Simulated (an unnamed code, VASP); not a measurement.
# GaN (honeycomb GaN, 2 layers, AB stacking): VASP beside the unnamed code, part 2 of 2

Aim: how closely do two programs agree when they are given the same cell, functional and k mesh? Of the first pair: The structure shown is the start of the unnamed-code relaxation below; VASP solves that cell, so the two are compared at the walk's first step.

VASP 6.6.1 and the unnamed code.

So far: The structure; the unnamed code: relaxation, PBE with D3(BJ); VASP: single point, PBE with D3(BJ), start cell, pair 1.

## Step 3: VASP: single point, PBE with D3(BJ), start cell, pair 1 (continued)

Level of this step: PBE with D3(BJ); plane waves and PAW (N, Ga_d) (VASP).

Numbers of over 12 decimals in the logs are rounded to 6 here.

Parts of OUTCAR (step 3):

```text
ion  position               nearest neighbor table
   1  0.667  0.333  0.435-   3 1.85   3 1.85   3 1.85
   2  1.000  1.000  0.565-   4 1.85   4 1.85   4 1.85
   3  0.333  0.667  0.435-   1 1.85   1 1.85   1 1.85
   4  0.667  0.333  0.565-   2 1.85   2 1.85   2 1.85

  LATTYP: Found a hexagonal cell.
 ALAT       =     3.2100000000
 C/A-ratio  =     7.8816199377

 Subroutine GETGRP returns: Found  6 space group operations
 (whereof  6 operations were pure point group operations)

The static configuration has the point symmetry C_3v.

 Found     19 irreducible k-points:

   k-points           NKPTS =     19   k-points in BZ     NKDIM =     19   number of bands    NBANDS=     24

   dimension x,y,z NGX =    24 NGY =   24 NGZ =  192
   dimension x,y,z NGXF=    48 NGYF=   48 NGZF=  384

   ENCUT  =  520.0 eV  38.22 Ry    6.18 a.u.   5.97  5.97 47.04*2*pi/ulx,y,z

   NELECT =      36.0000    total number of electrons

 k-points in reciprocal lattice and weights: Automatic mesh
   0.00000000  0.00000000  0.00000000       0.007
   0.08333333  0.00000000  0.00000000       0.042
   0.16666667 -0.00000000  0.00000000       0.042
   0.25000000  0.00000000  0.00000000       0.042
   0.33333333  0.00000000  0.00000000       0.042
   0.41666667  0.00000000  0.00000000       0.042
   0.50000000  0.00000000  0.00000000       0.021
   0.08333333  0.08333333  0.00000000       0.042
   0.16666667  0.08333333  0.00000000       0.083
[...]
0.33333333  0.25000000  0.00000000       0.083
   0.33333333  0.33333333  0.00000000       0.014

 dipolmoment           0.000000      0.000000      0.016271 electrons x Angstroem

 average (electrostatic) potential at core
       1 -70.4522       2 -70.1216       3 -72.1437       4 -71.8211

 E-fermi :  -2.1879

 k-point     1 :       0.0000    0.0000    0.0000
  band No.  band energies     occupation
    ...
     14      -5.0675      2.00000
     15      -3.7028      2.00000
     16      -3.7028      2.00000
     17      -3.3839      2.00000
     18      -3.3839      2.00000
     19      -1.3578      0.00000
     20      -0.1640      0.00000
     21       1.5965      0.00000
     22       1.9245      0.00000
     23       2.1949      0.00000
    ...

 k-point     2 :       0.0833    0.0000    0.0000
  band No.  band energies     occupation
    ...
     14      -4.9987      2.00000
     15      -4.2939      2.00000
     16      -3.9816      2.00000
     17      -3.8455      2.00000
     18      -3.5249      2.00000
     19      -0.8575      0.00000
     20       0.2348      0.00000
     21       1.7431      0.00000
     22       2.0828      0.00000
     23       2.3208      0.00000
    ...

 k-point     3 :       0.1667   -0.0000    0.0000
  band No.  band energies     occupation
    ...
     14      -5.5748      2.00000
     15      -5.2402      2.00000
     16      -4.5925      2.00000
     17      -4.2131      2.00000
     18      -3.8887      2.00000
     19      -0.0276      0.00000
     20       0.9139      0.00000
     21       2.1015      0.00000
     22       2.5281      0.00000
     23       2.6808      0.00000
    ...

 Edisp (eV)   -0.54208

  Total      -0.20492    -0.20492    -0.29800     0.00000     0.00000     0.00000
  in kB      -1.45424    -1.45424    -2.11475     0.00000     0.00000     0.00000
  external pressure =       -1.67 kB  Pullay stress =        0.00 kB

  energy-cutoff  :      520.00
  volume of cell :      225.77
      direct lattice vectors                 reciprocal lattice vectors
     3.210000000  0.000000000  0.000000000     0.311526480  0.179859868  0.000000000
    -1.605000000  2.779942000  0.000000000     0.000000000  0.359719735  0.000000000
     0.000000000  0.000000000 25.300000000     0.000000000  0.000000000  0.039525692

 POSITION                                       TOTAL-FORCE (eV/Angst)
 -----------------------------------------------------------------------------------
      1.60500      0.92665     11.00000        -0.000000      0.000000     -0.005357
      1.60500      2.77994     14.30000        -0.000000     -0.000000      0.060817
      0.00000      1.85329     11.00000         0.000000      0.000000      0.087363
      1.60500      0.92665     14.30000         0.000000      0.000000     -0.142823
 -----------------------------------------------------------------------------------
    total drift:                                0.000013      0.000410     -0.000006

  FREE ENERGIE OF THE ION-ELECTRON SYSTEM (eV)
  ---------------------------------------------------
  free  energy   TOTEN  =       -23.4880310225 eV

  energy  without entropy=      -23.4880310208  energy(sigma->0) =      -23.48803102

 vacuum level on the upper side and lower side of the slab         2.240         1.910

 total charge
# of ion       s       p       d       tot
------------------------------------------
    1        1.222   2.510   0.000   3.732
    2        1.221   2.512   0.000   3.733
    3        0.834   0.895  10.158  11.886
    4        0.832   0.898  10.160  11.890
--------------------------------------------------
tot          4.108   6.815  20.318  31.241

[... 3 further parts left out ...]
```

## Step 4: Side by side

Known differences besides the potentials themselves: the cutoff is 420 eV in the unnamed code and 520 eV in VASP. Total energies have different zeros and are not compared.

Forces (eV/Å; atoms numbered as in POSCAR):

| atom | unnamed code x, y, z | VASP x, y, z |
| --- | --- | --- |
| N1 | 0.000, 0.000, -0.005 | 0.000, 0.000, -0.005 |
| N2 | 0.000, 0.000, 0.060 | 0.000, 0.000, 0.061 |
| Ga3 | 0.000, 0.000, 0.088 | 0.000, 0.000, 0.087 |
| Ga4 | 0.000, 0.000, -0.143 | 0.000, 0.000, -0.143 |

The forces differ by 0.2 meV/Å r.m.s., which is 0.4 % of the r.m.s. force of 0.051 eV/Å (both taken over all components). Where the cell holds vacuum, a pressure given here is an average over it and none of the material.

## Step 5: unnamed code: relaxation, PBE with D3(BJ)

This run makes the geometry at which the two programs are then compared.

The structure compared here is the end of the unnamed-code relaxation.

This is the run of step 2 again, met here at its other cell.

## Step 6: VASP: single point, PBE with D3(BJ), cell relaxed in part, pair 2

The same cell, functional, mesh and smearing now go to VASP, with its own data sets.

The input, INCAR:

```
SYSTEM = GaN
PREC = Accurate
ENCUT = 600
EDIFF = 1E-06
NELM = 120
ISMEAR = -1
SIGMA = 0.05
LREAL = .FALSE.
ALGO = Normal
GGA = PE
IVDW = 12
NBANDS = 24
LORBIT = 11
LWAVE = .FALSE.
LCHARG = .FALSE.
ISIF = 2
LDIPOL = .TRUE.
IDIPOL = 3
DIPOL = 0.5 0.5 0.5
LVHAR = .TRUE.
LASPH = .TRUE.
GGA_COMPAT = .FALSE.
EFERMI = MIDGAP
NELMDL = -8
```

The input, POSCAR:

```
GaN
1.0
    3.2115519021      0.0000000000      0.0000000000
   -1.6057759510      2.7812855328      0.0000000000
    0.0000000000      0.0000000000     25.3000000000
N Ga
2 2
Direct
    0.6666666667      0.3333333333      0.4392356502
    0.0000000000      1.0000000000      0.5612324343
    0.3333333334      0.6666666666      0.4397534230
    0.6666666667      0.3333333333      0.5597784924
```

The input, KPOINTS:

```
Automatic mesh
0
Gamma
12 12 1
0 0 0
```

Potentials, in the order of the species: N and Ga_d (PBE family, release 64).

On the command line:

```bash
$ mpirun -np 1 vasp_std
```

What it wrote:

```text
[... set-up lines as in an earlier step ...]
 entering main loop
       N       E                     dE             d eps       ncg     rms          rms(c)
DAV:   1     0.299519838609E+03    0.29952E+03   -0.18065E+04   976   0.164E+03
DAV:   2     0.244348041366E+02   -0.27509E+03   -0.26149E+03  1136   0.389E+02
DAV:   3    -0.257948981967E+02   -0.50230E+02   -0.49733E+02  1160   0.144E+02
DAV:   4    -0.282358626875E+02   -0.24410E+01   -0.24314E+01  1312   0.373E+01
[...]
DAV:  25    -0.229390311375E+02   -0.15623E-05   -0.10820E-07   832   0.379E-03    0.106E-04
DAV:  26    -0.229390333291E+02   -0.21916E-05   -0.14139E-07   792   0.203E-03    0.488E-04
DAV:  27    -0.229390335766E+02   -0.24743E-06   -0.32284E-08   848   0.190E-03
   1 F= -.23504485E+02 E0= -.23504485E+02  d E =-.343639E-08
```

OUTCAR, selected parts (step 6):

```text
 Edisp (eV)   -0.56545

  Total      -0.15896    -0.15896    -0.07140    -0.00000     0.00000     0.00000
  in kB      -1.12701    -1.12701    -0.50619    -0.00000     0.00000     0.00000
  external pressure =       -0.92 kB  Pullay stress =        0.00 kB

 POSITION                                       TOTAL-FORCE (eV/Angst)
 -----------------------------------------------------------------------------------
      1.60578      0.92710     11.11266         0.000000      0.000000     -0.000009
      0.00000      0.00000     14.19918        -0.000000      0.000000     -0.001364
      0.00000      1.85419     11.12576         0.000000      0.000000      0.000988
      1.60578      0.92710     14.16240         0.000000     -0.000000      0.000385
 -----------------------------------------------------------------------------------
    total drift:                               -0.000002      0.000001      0.000015

  FREE ENERGIE OF THE ION-ELECTRON SYSTEM (eV)
  ---------------------------------------------------
  free  energy   TOTEN  =       -23.5044849069 eV

  energy  without entropy=      -23.5044849035  energy(sigma->0) =      -23.50448491

[... 1 part as in an earlier step ...]

[... 2 further parts left out ...]
[key lines of the parts left out:]
E-fermi :  -2.1965
```

## Step 7: Differences

What differs besides the data sets and the points named for the pairs above, as far as they apply: the cutoff is 420 eV in the unnamed code and 600 eV in VASP; the unnamed code's pressure holds a Pulay correction, VASP's none. Total energies have different zeros and are not compared.

The two programs side by side:

| quantity | unnamed code | VASP | difference |
| --- | --- | --- | --- |
| pressure (GPa) | 0.00 | -0.09 | +0.09 |
| gap on the k mesh (eV) | 1.683 | 1.683 | -0.001 |

A gap on the mesh is an upper bound, since the band edges may lie between its points. Where the cell holds vacuum, a pressure given here is an average over it and none of the material.

## Step 8: Outcome

```yaml
r_m_s_force_difference_single_point_pbe_with_d3_bj_start_cell_pair_1: 0.22 meV/Å
difference_in_gap_on_the_k_mesh_single_point_pbe_with_d3_bj_cell_relaxed_in_part_pair_2: -7.5e-4 eV
```

What this shows: The r.m.s. force difference is 0.22 meV/Å (single point, PBE with D3(BJ), start cell, pair 1), within the 12 meV/Å picked in this series as the mark of a large difference. How closely two codes agree says nothing of how well the functional describes the real material.

[Lines on the potential files, build, host, timing and source positions are cut from VASP's logs without a mark.]

[Logs are printed without paths, hosts, clocks, repeated set-up lines and the standing remarks that a program may print on its own settings, such as how far it seeks lower states.]

[Hosts, paths, dates, database ids (printed as entryN), source tags and the programs' standing remarks are cut or masked in the printed files.]

[VASP runs that did not converge can be left out without a line of their own.]
